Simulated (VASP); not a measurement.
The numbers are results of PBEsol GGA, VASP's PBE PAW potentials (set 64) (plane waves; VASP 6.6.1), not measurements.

VASP ran on this input.

**POSCAR**
```
PdC
1
    0.0000000000     2.3238868076     2.3238868076
    2.3238868076     0.0000000000     2.3238868076
    2.3238868076     2.3238868076     0.0000000000
Pd C
1 1
Direct
  0.0000000000   0.0000000000   0.0000000000
  0.2500000000   0.2500000000   0.2500000000
```

File KPOINTS:
```
k-points along high-symmetry lines
15
Line-mode
Reciprocal
  0.000000   0.000000   0.000000 ! GAMMA
 -0.500000  -0.500000   0.000000 ! X

 -0.500000  -0.500000   0.000000 ! X
 -0.375000  -0.375000   0.250000 ! U

 -0.375000  -0.000000   0.375000 ! K
  0.000000   0.000000   0.000000 ! GAMMA

  0.000000   0.000000   0.000000 ! GAMMA
 -0.000000  -0.000000   0.500000 ! L

 -0.000000  -0.000000   0.500000 ! L
 -0.500000  -0.250000   0.250000 ! W

 -0.500000  -0.250000   0.250000 ! W
 -0.500000  -0.500000   0.000000 ! X
```

INCAR:
```
ALGO=Normal
EDIFF=1E-7
ENCUT=520
GGA=PS
ICHARG=11
ISMEAR=0
LASPH=.TRUE.
LCHARG=.FALSE.
LMAXMIX=4
LORBIT=11
LREAL=.FALSE.
LWAVE=.FALSE.
NELM=100
PREC=Accurate
SIGMA=0.05
SYSTEM=PdC
```

POTCAR, in this order: Pd C (PBE.64 set). Program: vasp_std. Read from the step before: CHGCAR.

Output of the run:

File OSZICAR:
```
       N       E                     dE             d eps       ncg     rms          rms(c)
DAV:   1     0.616654119477E+02    0.61665E+02   -0.71655E+03  1980   0.118E+03
DAV:   2    -0.116053003231E+02   -0.73271E+02   -0.69679E+02  2228   0.240E+02
DAV:   3    -0.133695612797E+02   -0.17643E+01   -0.17440E+01  2283   0.384E+01
DAV:   4    -0.133882540163E+02   -0.18693E-01   -0.18687E-01  2311   0.439E+00
DAV:   5    -0.133886739315E+02   -0.41992E-03   -0.41991E-03  2354   0.627E-01
DAV:   6    -0.133886874837E+02   -0.13552E-04   -0.13553E-04  2500   0.108E-01
DAV:   7    -0.133886879149E+02   -0.43122E-06   -0.43125E-06  2226   0.179E-02
DAV:   8    -0.133886879304E+02   -0.15440E-07   -0.15527E-07  1922   0.327E-03
   1 F= -.13388688E+02 E0= -.13386845E+02  d E =-.368617E-02
```

**OUTCAR**
```
 val. band max:        7.6579200618   @ k =  -0.4821  -0.4821   0.0357

 cond. band min:       7.6668949727   @ k =  -0.3571  -0.1786   0.3214



 k-point     1 :       0.0000    0.0000    0.0000
  band No.  band energies     occupation
      1      -5.1632      2.00000
      2       1.2555      2.00000
      3       1.2555      2.00000
      4       1.2555      2.00000
      5       4.1082      2.00000
      6       4.1082      2.00000
      7      12.2804      0.00000
      8      12.3568      0.00000
      9      12.3568      0.00000
     10      12.3568      0.00000
     11      21.2481      0.00000

 k-point     2 :      -0.0357   -0.0357    0.0000
  band No.  band energies     occupation
      1      -5.1389      2.00000
      2       1.2398      2.00000
      3       1.2717      2.00000
      4       1.2717      2.00000
      5       4.0910      2.00000
      6       4.1154      2.00000
      7      12.1458      0.00000
      8      12.3068      0.00000
      9      12.3068      0.00000
     10      12.5185      0.00000
     11      21.1406      0.00000

 k-point     3 :      -0.0714   -0.0714    0.0000
  band No.  band energies     occupation
      1      -5.0671      2.00000
      2       1.1949      2.00000
      3       1.3206      2.00000
      4       1.3206      2.00000
      5       4.0411      2.00000
      6       4.1365      2.00000
      7      11.9894      0.00000
      8      12.1580      0.00000
      9      12.1580      0.00000
     10      12.7505      0.00000
     11      20.8345      0.00000

 k-point     4 :      -0.1071   -0.1071    0.0000
  band No.  band energies     occupation
      1      -4.9505      2.00000
      2       1.1264      2.00000
      3       1.4019      2.00000
      4       1.4019      2.00000
      5       3.9634      2.00000
      6       4.1707      2.00000
      7      11.8202      0.00000
      8      11.9144      0.00000
      9      11.9144      0.00000
     10      13.0252      0.00000
...
```

PdC is a metal here: six bands are filled at Γ, while 14 electrons would fill seven. The "val. band max" and "cond. band min" are only the sampled levels next to the Fermi level of this path, and their difference is no band gap.

The density is held fixed in this step, so its total energy and stress have no physical meaning.

The structure was generated: PdC was put into the zinc blende type (F-43m), which need not be its known phase. It was relaxed first, which changed the volume by -18 %.
